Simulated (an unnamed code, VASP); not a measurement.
## Zr (ladder Zr chain) in two plane-wave programs

Wanted: the spread between two codes on one cell, functional and k mesh. The cell is taken from a series of runs on this material, whose earlier steps may have relaxed, scaled, displaced or heated it; both programs get it as it stands.

Main program and level: unnamed code; plane waves, with VASP 6.6.1 beside it; r2SCAN.

**1. Set-up**

The cell holds 2 atoms: 2 Zr. Cell: a = 9.000 Å, b = 7.500 Å, c = 2.796 Å, α = 90.0°, β = 90.0°, γ = 90.0°. Vacuum lies along a and b. The structure's axis is c.

**2. The unnamed code: single point, r2SCAN**

The unnamed code runs on its default PAW (the set named soft_2) files.

With cell and atoms fixed, the geometry can't cause a difference; cores, projectors, grids and the points listed under the comparison can.

The input, input.yaml:

```yaml
crystal:
  lattice:
    - [9.0, 0.0, 0.0]
    - [0.0, 7.5, 0.0]
    - [0.0, 0.0, 2.7959357823]
  atoms:
    - { symbol: Zr, position: [0.371358559, 0.5, 0.0], spin: 0.06 }
    - { symbol: Zr, position: [0.628641441, 0.5, 0.5], spin: 0.06 }
magnetization:
  spin_polarized: true
kpoints:
  mp_grid: { grid: [1, 1, 29] }
  band_path: { path: ["Γ", Z], npoints: 60 }
scf:
  occupations: { method: fermi_dirac, width: 0.05 }
hamiltonian:
  xc: r2scan
output:
  transmission:
    e_range: [-0.7, 0.7]
    de: 0.035
    kmesh: [1, 1]
    reduced_basis: true
    leads: [[0, 0]]
  dos: { projected: true, e_range: [-6, 4] }
```

On the command line:

```sh
dft run input.yaml --threads 4 --pin off --max-ram 8192MiB --backend cpu --events-out ev --progress --plain --runs-dir out
```

Numbers of over 12 decimals in the logs are rounded to 6 here.

The log of the run:

```text
Engine: dft, aarch64-unknown-linux-gnu
Pseudopotentials: kind: paw
Pseudopotential: Zr, paw, valence charge 12, recommended cutoff 500 eV (meta_gga), Zr.paw
Functional definition: r2SCAN
  parameter k0 = 0.174
  parameter k1 = 0.065
  parameter a1 = 4.9479
  exchange = r2scan_x(k0 = k0, k1 = k1, a1 = a1)
  correlation = r2scan_c
Crystal: 2 atoms, lattice volume = 188.726 Å³
Basis set: ecut = 500 eV, 4789 PW (Γ), exchange–correlation on 288×240×96 points (64 copies of the dense FFT grid, shifted against one another)
Bands: 17, of which v1, the nominal top of the filled ones, is band 12 counted from 1 (11 counted from 0)
Symmetry: 8 space group operations
Space group: Pmma (ITA 51), of the structure as read, at distance tolerance 5.7e-5 Å
Magnetic group: BNS 51.289 (UNI 387), of the structure as read, at distance tolerance 5.7e-5 Å
k-points: 15 of 29
Non-local potential: Zr, projectors of the file, l = 0: 3, l = 1: 2, l = 2: 2, l = 3: 2
PAW form: soft (Blöchl's): semilocal exchange-correlation on the pseudo side does not see the compensation charge
PAW frozen core: Zr, regenerated for the run's functional (the file was generated under x = pbe(κ = 0.804, μ = 0.219515), c = pbe(β = 0.066725))
PAW one-centre angular grid: Zr, 590 points (default); XC on 160 Gauss nodes
Initial density: superposition of atomic densities (neutral atoms: chi_scale 0, normalization atom)
Starting moments: Σ|m| = 0.12 μB on 2 of 2 sites
Initial wavefunctions: pseudopotential atomic-orbital guess
Functional: x = r2scan, c = r2scan; τ floored in thin density (d = 2e-4 eV/Å³)
SCF iter   1: F=—  HF=-8386.465720 eV  |F-HF|=—  |Δ(HF+E_count)|=         —  Δρ=1.89e-2 (↑1.85e-2 ↓1.89e-2)  dr2=1.23e1  dr2_τ=3.21e-2  dr2_m=4.51e-4  M=0.049 μB ∫|m|=0.049 μB  β_m=0.51  ethr=3.10e-3  ⟨swp⟩=6.0  Hψ=2598  notcnv=0
Mixer restart at iter 1: flushing history
preconditioner: auto → LDOS  [metal: Δε(μ)=0.059 eV  Ē_g=3.526 eV  σ=0.050 eV  W_gap=0.27  n_scr=20 (ndim 8)  ℏωp=7.6 eV  f_vac=0.456  D(μ)=1.67/eV (n_scr^D=8)]
spin=Collinear: LDOS preconditioning applied to the charge; magnetization (m = ρ↑ − ρ↓) channel mixes plain (no charge-response kernel on spin).
SCF iter   2: F=—  HF=-8384.454082 eV  |F-HF|=—  |Δ(HF+E_count)|=    2.01e0  Δρ=1.12e-2 (↑1.11e-2 ↓1.12e-2)  dr2=3.40e0  dr2_τ=1.69e-2  dr2_m=1.22e-4  M=0.050 μB ∫|m|=0.050 μB  β_m=1.00  ethr=3.10e-3  ⟨swp⟩=3.7  Hψ=1361  notcnv=0  defer=6  κ⁻¹=1.0e0(r=1)
SCF iter   3: F=—  HF=-8384.691995 eV  |F-HF|=—  |Δ(HF+E_count)|=   2.38e-1  Δρ=5.34e-3 (↑5.31e-3 ↓5.34e-3)  dr2=2.91e-1  dr2_τ=3.27e-3  dr2_m=1.71e-5  M=0.047 μB ∫|m|=0.048 μB  β_m=1.00  ethr=3.10e-3  ⟨swp⟩=4.5  Hψ=1392  notcnv=0  defer=6  κ⁻¹=3.0e-2(r=2)
SCF iter   4: F=—  HF=-8384.753605 eV  |F-HF|=—  |Δ(HF+E_count)|=         —  Δρ=3.37e-3 (↑3.32e-3 ↓3.37e-3)  dr2=1.42e-1  dr2_τ=6.33e-4  dr2_m=1.22e-5  M=0.045 μB ∫|m|=0.048 μB  β_m=1.00  ethr=1.21e-3  ⟨swp⟩=2.1  Hψ=856  notcnv=0  defer=6
Mixer restart at iter 4: flushing history
SCF iter   5: F=—  HF=-8384.786160 eV  |F-HF|=—  |Δ(HF+E_count)|=   3.26e-2  Δρ=2.65e-3 (↑2.62e-3 ↓2.65e-3)  dr2=8.66e-2  dr2_τ=3.38e-4  dr2_m=9.01e-6  M=0.054 μB ∫|m|=0.060 μB  β_m=0.35  ethr=5.91e-4  ⟨swp⟩=2.0  Hψ=626  notcnv=0  defer=6  κ⁻¹=1.0e0(r=1)
SCF iter   6: F=—  HF=-8384.847432 eV  |F-HF|=—  |Δ(HF+E_count)|=   6.13e-2  Δρ=1.05e-3 (↑1.05e-3 ↓1.02e-3)  dr2=6.36e-3  dr2_τ=7.50e-5  dr2_m=4.62e-5  M=0.087 μB ∫|m|=0.109 μB  β_m=0.60  ethr=3.61e-4  ⟨swp⟩=2.9  Hψ=849  notcnv=0  defer=6  κ⁻¹=6.8e-3(r=2)
SCF iter   7: F=—  HF=-8384.861628 eV  |F-HF|=—  |Δ(HF+E_count)|=   1.42e-2  Δρ=7.05e-4 (↑7.05e-4 ↓6.42e-4)  dr2=2.63e-3  dr2_τ=2.42e-5  dr2_m=4.79e-5  M=0.115 μB ∫|m|=0.141 μB  β_m=1.00  ethr=2.65e-5  ⟨swp⟩=2.7  Hψ=892  notcnv=0  defer=4  κ⁻¹=5.3e-3(r=3)
SCF iter   8: F=—  HF=-8384.869607 eV  |F-HF|=—  |Δ(HF+E_count)|=   7.98e-3  Δρ=3.68e-4 (↑3.68e-4 ↓2.55e-4)  dr2=5.59e-4  dr2_τ=4.49e-6  dr2_m=6.95e-5  M=0.185 μB ∫|m|=0.221 μB  β_m=1.00  ethr=1.10e-5  ⟨swp⟩=2.3  Hψ=1001  notcnv=0  defer=4  κ⁻¹=5.1e-4(r=4)
[...]
SCF iter  14: F=—  HF=-8384.886939 eV  |F-HF|=—  |Δ(HF+E_count)|=   1.38e-3  Δρ=2.68e-4 (↑1.86e-4 ↓2.68e-4)  dr2=1.82e-4  dr2_τ=2.03e-6  dr2_m=3.83e-5  M=0.615 μB ∫|m|=0.826 μB  β_m=1.00  ethr=2.12e-6  ⟨swp⟩=2.5  Hψ=1023  notcnv=0  defer=4  κ⁻¹=2.2e-1(r=2)
SCF iter  15: F=—  HF=-8384.887566 eV  |F-HF|=—  |Δ(HF+E_count)|=   6.27e-4  Δρ=1.30e-4 (↑1.30e-4 ↓1.20e-4)  dr2=4.00e-5  dr2_τ=8.44e-7  dr2_m=1.08e-5  M=0.638 μB ∫|m|=0.866 μB  β_m=1.00  ethr=7.59e-7  ⟨swp⟩=2.9  Hψ=974  notcnv=0  defer=4  κ⁻¹=2.3e-2(r=3)
SCF iter  16: F=—  HF=-8384.887639 eV  |F-HF|=—  |Δ(HF+E_count)|=   7.29e-5  Δρ=6.59e-5 (↑5.13e-5 ↓6.59e-5)  dr2=1.48e-5  dr2_τ=1.12e-7  dr2_m=1.51e-6  M=0.639 μB ∫|m|=0.881 μB  β_m=1.00  ethr=1.67e-7  ⟨swp⟩=3.0  Hψ=969  notcnv=0  defer=4  κ⁻¹=4.8e-3(r=4)
SCF iter  17: F=—  HF=-8384.887650 eV  |F-HF|=—  |Δ(HF+E_count)|=   1.11e-5  Δρ=2.55e-5 (↑2.51e-5 ↓2.55e-5)  dr2=4.37e-6  dr2_τ=3.25e-8  dr2_m=8.91e-8  M=0.641 μB ∫|m|=0.888 μB  β_m=1.00  ethr=6.18e-8  ⟨swp⟩=2.8  Hψ=974  notcnv=0  defer=4  κ⁻¹=4.1e-3(r=5)
SCF iter  18: F=—  HF=-8384.887649 eV  |F-HF|=—  |Δ(HF+E_count)|=   1.72e-6  Δρ=1.37e-5 (↑1.37e-5 ↓8.71e-6)  dr2=4.48e-7  dr2_τ=5.43e-9  dr2_m=9.81e-8  M=0.640 μB ∫|m|=0.889 μB  β_m=1.00  ethr=1.82e-8  ⟨swp⟩=2.2  Hψ=833  notcnv=0  defer=4  κ⁻¹=4.0e-4(r=6)
SCF iter  19: F=—  HF=-8384.887649 eV  |F-HF|=—  |Δ(HF+E_count)|=   7.27e-7  Δρ=8.14e-6 (↑8.14e-6 ↓7.43e-6)  dr2=1.37e-7  dr2_τ=2.18e-9  dr2_m=5.81e-8  M=0.640 μB ∫|m|=0.888 μB  β_m=1.00  ethr=1.87e-9  ⟨swp⟩=2.0  Hψ=835  notcnv=0  defer=4  κ⁻¹=6.2e-5(r=7)
SCF iter  20: F=—  HF=-8384.887650 eV  |F-HF|=—  |Δ(HF+E_count)|=   1.05e-6  Δρ=3.81e-6 (↑3.81e-6 ↓3.22e-6)  dr2=6.32e-8  dr2_τ=9.59e-10  dr2_m=9.77e-9  M=0.640 μB ∫|m|=0.887 μB  β_m=1.00  ethr=5.71e-10  ⟨swp⟩=3.0  Hψ=1008  notcnv=0  defer=4  κ⁻¹=1.7e-5(r=8)
SCF iter  21: F=—  HF=-8384.887650 eV  |F-HF|=—  |Δ(HF+E_count)|=   2.65e-8  Δρ=1.77e-6 (↑1.77e-6 ↓1.43e-6)  dr2=1.10e-8  dr2_τ=1.80e-10  dr2_m=1.39e-9  M=0.640 μB ∫|m|=0.887 μB  β_m=1.00  ethr=2.63e-10  ⟨swp⟩=2.0  Hψ=844  notcnv=0  defer=4  κ⁻¹=9.4e-6(r=8)
SCF iter  22: F=—  HF=-8384.887650 eV  |F-HF|=—  |Δ(HF+E_count)|=   3.14e-8  Δρ=8.02e-7 (↑8.02e-7 ↓7.06e-7)  dr2=3.52e-9  dr2_τ=2.35e-11  dr2_m=3.90e-10  M=0.640 μB ∫|m|=0.887 μB  β_m=1.00  ethr=4.58e-11  ⟨swp⟩=2.8  Hψ=975  notcnv=0  defer=4  κ⁻¹=6.6e-6(r=8)
SCF iter  23: F=-8384.887650 eV  HF=-8384.887650 eV  |F-HF|=1.67e-10  |Δ(HF+E_count)|=   1.96e-9  Δρ=4.03e-7 (↑3.47e-7 ↓4.03e-7)  dr2=7.45e-10  dr2_τ=4.58e-12  dr2_m=5.00e-11  M=0.640 μB ∫|m|=0.887 μB  ethr=1.47e-11  ⟨swp⟩=2.1  Hψ=1738  notcnv=0
SCF 1 converged in 23 iterations: F = -8384.887650 eV  dr2 = 7.45e-10
  greatest PAW one-centre occupation: 0.990 electrons in one spin orbital (limit 2), on the Zr atom at site 1 (counted from 0), in its partial waves of l = 0
at 2 of the mixer's solves, the last at iteration 11, it left a direction of its history that read negative out of its fit and stepped the other way along it
transmission: 8 of 48 steps passed
transmission: 12 of 48 steps passed
[...]
transmission: 48 of 48 steps passed
this state was not tested for a lower state beside it, because the mixer in use, unlike msr1, does not test its closes by its own steps (another_mixer; see scf.mixing.algorithm and scf.lower_state_search)
NSCF: frozen V_eff on 61 k-points
SCF converged after 23 iterations
Magnetization: 0.6401 μB (12.3201 up, 11.6799 down)
Absolute magnetization: 0.8870 μB (∫|ρ↑−ρ↓|, with the PAW one-centre terms)
Spin contamination: 0.0690 ħ² per cell (⟨S²⟩ above its minimum at these occupations)
Per-site moments (μB) at R_I (Å): [(0.066492, 1.115739), (0.066492, 1.115739)]
Free energy (F): -8384.887650 eV
Harris-Foulkes:  -8384.887650 eV  (|F-HF|=1.67e-10)
Internal energy: -8384.870857 eV  (E = F + TS)
E sigma→0 (E₀):  -8384.879254 eV
Entropy (-TS):   -0.016794 eV (-8.397 meV/atom)
Fermi energy:    1.012834 eV
--- Per-component energies (eV) ---
  E_band       = -518.495394
  E_kinetic    = 665.619839
  E_local      = -4315.763352  (includes V_loc(G=0)·N_el)
  E_nonlocal   = 165.960587
  E_hartree    = 1761.075825
  E_xc         = -307.100578
  E_vxc        = -417.759372  (∫ρ·V_xc dr)
  E_paw        = -5943.918447  (= ΣΔE_a)
  E_vpaw       = -164.603871  (= ΣTr[D̂ρ^β])
  E_aug_tail   = 0.000021  (compensation charges beyond the density's cutoff)
  E_vtau       = 25.899148  (kinetic-family band-sum trace: ∫τ·v_τ [+ j·A + Jᵃ·Aᵃ] dr)
  E_ewald      = -410.415268
  E_core_change = -0.329483  (= ΣΔE_core)
  E_smearing   = -0.016794  (= −TS)
  E_closure    = 0.000000  (closes the sum)
  Σ components = -8384.887650   (vs F -8384.887650, Δ=0.00e0)
--- Band table (eV; the first three rows and the last of 30) ---
  k-point 0 ↑: bands = [... 8 lower, -2.1778, -1.6649, 0.1535, 0.5353, 0.8222, 1.2869, 2.2455, 2.2860, ... 1 higher]
  k-point 1 ↑: bands = [... 8 lower, -2.1305, -1.6017, 0.1645, 0.5632, 0.8117, 1.3202, 2.2410, 2.2738, ... 1 higher]
  k-point 2 ↑: bands = [... 8 lower, -1.9914, -1.4142, 0.1960, 0.6452, 0.7748, 1.4226, 2.2264, 2.2329, ... 1 higher]
  k-point 14 ↓: bands = [... 8 lower, -0.5018, -0.4287, -0.1567, -0.1086, 3.3712, 3.7079, 3.7851, 3.8937, ... 1 higher]
--- Transmission ---
  basis      : 711 plane waves across, 4 finite elements along
  points     : 1, standing for a mesh of 1 x 1
  filling    : by the input's occupations and mesh, since the crystals that have channels conduct as metals do. If one of these is a semiconductor, that mesh has misplaced its level
  energies   : 41 from -0.700000 to 0.700000 eV about the Fermi level, 0.035000 eV apart; the leads are filled to 0.000000 eV, and channels, transmission and decay are at 0.000000 eV
  crystal 0  : Zr2, at the sites [0, 0], period 2.7959 Å: whole cells are its period
    offset         : up to 0.0000 Å between an atom of the period and one for which it stands
    filled         : 2.7 meV over the level at which it is neutral
    channels       : 5.000000e0 up, 2.000000e0 down
    conductance    : 4.0163e14 S/m² at 300 K; may be off by some 0.0 % by where its bands' edges are placed, 0.1 % from the distance to neutral
```

Elapsed: 58 s, on 4 threads of Arm Neoverse V1, shared host.

Reading the cycles: dr2 is the Hartree energy of the density residual (eV), the measure of convergence; HF is the Harris–Foulkes estimate of the energy, which meets the free energy F at convergence.

**3. VASP: single point, r2SCAN**

The same cell, functional, mesh and smearing now go to VASP, with its own data sets.

Lines of VASP's logs that name or quote its potential files are left out.

The input, INCAR:

```
SYSTEM = Zr
PREC = Accurate
ENCUT = 440
EDIFF = 1E-06
NELM = 200
ISMEAR = -1
SIGMA = 0.05
LREAL = .FALSE.
ALGO = Normal
METAGGA = R2SCAN
LASPH = .TRUE.
NBANDS = 20
ISPIN = 2
MAGMOM = 0.07 0.07
LMAXMIX = 4
LORBIT = 11
LWAVE = .FALSE.
LCHARG = .FALSE.
ISIF = 2
GGA_COMPAT = .FALSE.
LMIXTAU = .TRUE.
```

The input, POSCAR:

```
Zr
1.0
    9.0000000000      0.0000000000      0.0000000000
    0.0000000000      7.5000000000      0.0000000000
    0.0000000000      0.0000000000      2.7959357823
Zr
2
Direct
    0.3713585590      0.5000000000      0.0000000000
    0.6286414410      0.5000000000      0.5000000000
```

The input, KPOINTS:

```
Automatic mesh
0
Gamma
1 1 29
0 0 0
```

PAW data sets: Zr_sv (PBE family, release 64).

On the command line:

```sh
mpirun -np 1 vasp_std
```

The log of the run:

```text
[banner, memory and clock lines left out]
running    1 mpi-ranks, on    1 nodes
 distrk:  each k-point on    1 cores,    1 groups
 distr:  one band on    1 cores,    1 groups

 POSCAR found type information on POSCAR Zr
 POSCAR found :  1 types and       2 ions
|                                                                             |
|               ----> ADVICE to this user running VASP <----                  |
|                                                                             |
|     You enforced a specific xc type in the INCAR file but a different       |
|     [... a line on the potential file left out ...]
|     I HOPE YOU KNOW WHAT YOU ARE DOING!                                     |
|                                                                             |

 LDA part: xc-table for (None), standard interpolation
 POSCAR, INCAR and KPOINTS ok, starting setup
 FFT: planning ... GRIDC
 FFT: planning ... GRID_SOFT
 FFT: planning ... GRID
 WAVECAR not read
 entering main loop
       N       E                     dE             d eps       ncg     rms          rms(c)
DAV:   1     0.117712258039E+03    0.11771E+03   -0.11442E+04  1584   0.849E+02
DAV:   2    -0.366031529347E+02   -0.15432E+03   -0.15034E+03  1672   0.253E+02
DAV:   3    -0.553308665840E+02   -0.18728E+02   -0.18464E+02  2276   0.530E+01
DAV:   4    -0.562428207577E+02   -0.91195E+00   -0.90066E+00  1668   0.112E+01
DAV:   5    -0.562658754457E+02   -0.23055E-01   -0.23048E-01  1744   0.167E+00    0.201E+01
DAV:   6    -0.446549231296E+02    0.11611E+02   -0.15867E+01  1792   0.199E+01    0.564E+00
DAV:   7    -0.394686368220E+02    0.51863E+01   -0.32935E+00  1600   0.889E+00    0.163E+00
DAV:   8    -0.425727757309E+02   -0.31041E+01   -0.15814E+00  1648   0.791E+00    0.148E+00
DAV:   9    -0.408096635800E+02    0.17631E+01   -0.34203E-01  1296   0.550E+00    0.712E-01
DAV:  10    -0.397476733593E+02    0.10620E+01   -0.25099E-01  1532   0.230E+00    0.512E-01
DAV:  11    -0.397560829713E+02   -0.84096E-02   -0.16140E-01  1284   0.216E+00    0.345E-01
DAV:  12    -0.403621340609E+02   -0.60605E+00   -0.74453E-01  1484   0.439E+00    0.771E-01
DAV:  13    -0.403712051527E+02   -0.90711E-02   -0.80479E-02  1424   0.181E+00    0.552E-01
DAV:  14    -0.403716845544E+02   -0.47940E-03   -0.63801E-02  1208   0.189E+00    0.456E-01
[...]
DAV:  36    -0.403153727103E+02    0.10146E-03   -0.14476E-04  1040   0.711E-02    0.728E-03
DAV:  37    -0.403155125018E+02   -0.13979E-03   -0.55438E-05   960   0.413E-02    0.491E-03
DAV:  38    -0.403156688519E+02   -0.15635E-03   -0.12737E-04  1096   0.524E-02    0.244E-03
DAV:  39    -0.403156835868E+02   -0.14735E-04   -0.72796E-06  1300   0.109E-02    0.246E-03
DAV:  40    -0.403156910982E+02   -0.75114E-05   -0.10287E-06  1216   0.548E-03    0.239E-03
DAV:  41    -0.403157002959E+02   -0.91977E-05   -0.38028E-06  1076   0.923E-03    0.138E-03
DAV:  42    -0.403157025323E+02   -0.22364E-05   -0.31192E-06  1308   0.811E-03    0.900E-04
DAV:  43    -0.403157028643E+02   -0.33206E-06   -0.35429E-07  1124   0.305E-03
   1 F= -.40315703E+02 E0= -.40302714E+02  d E =-.259775E-01  mag=    -0.0001
```

(Continued in part 2 of 2.)

[Lines on the potential files, build, host, timing and source positions are cut from VASP's logs without a mark.]

[Logs are printed without paths, hosts, clocks, repeated set-up lines and the standing remarks that a program may print on its own settings, such as how far it seeks lower states.]

[Hosts, paths, dates, database ids (printed as entryN), source tags and the programs' standing remarks are cut or masked in the printed files.]

[VASP runs that did not converge can be left out without a line of their own.]
